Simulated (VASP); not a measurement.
VASP runs on Sr (space group Fm-3m) share one base input (PBE GGA, plane waves, VASP's PBE PAW potentials (set 64)) and change the settings named in each case.

**INCAR**
```
SYSTEM = Sr
PREC = Accurate; ENCUT = 300; LREAL = .FALSE.
LASPH = .TRUE.
EDIFF = 1E-6; NELM = 100; ALGO = Normal
LMAXMIX = 4
ISMEAR = -1; SIGMA = 0.1
GGA = PE
ISIF = 2
LWAVE = .FALSE.; LCHARG = .FALSE.
```

### POSCAR
```
Sr
2.9638320
  0.0000000000   1.0000000000   1.0000000000
  1.0000000000   0.0000000000   1.0000000000
  1.0000000000   1.0000000000   0.0000000000
Sr
1
direct
  0.0000000000   0.0000000000   0.0000000000
```

File KPOINTS:
```
Automatic mesh
0
Gamma
8 8 8
0 0 0
```

POTCAR, in this order: Sr_sv (PBE.64 set). Program: vasp_std.

```
change                                                                                                  E(σ→0) (eV/atom)  pressure (GPa)  −TS (eV)
------------------------------------------------------------------------------------------------------  ----------------  --------------  --------
base run                                                                                                         -1.6359            0.62   -0.0371
GGA = PS                                                                                                         -1.8446               …   -0.0371
GGA_COMPAT = .FALSE., LNONCOLLINEAR = .TRUE., LSORBIT = .TRUE., MAGMOM = 0.0 0.0 0.0, program vasp_ncl           -1.7234            0.62   -0.0370
KPOINTS 4×4×4 Γ-centred mesh                                                                                     -1.6716            0.72   -0.0411
```

What belongs in the gaps?

- GGA = PS, pressure (GPa): -0.03

Energies of different potentials or functionals have different zeros.  At 300 eV the pressure can carry a Pulay error.

Left out are runs that ran out of time, are held back, or changed the cell or the kind of run, fixed moments of cells without a moment, rows past the twelfth, gaps on odd meshes, pressures of charged cells and columns that move by less than the noise.

The structure comes from a computed database's Sr entry; how it stands against other phases isn't given here. The cell was not relaxed at this level, its lattice was scaled by up to 2.5 %.
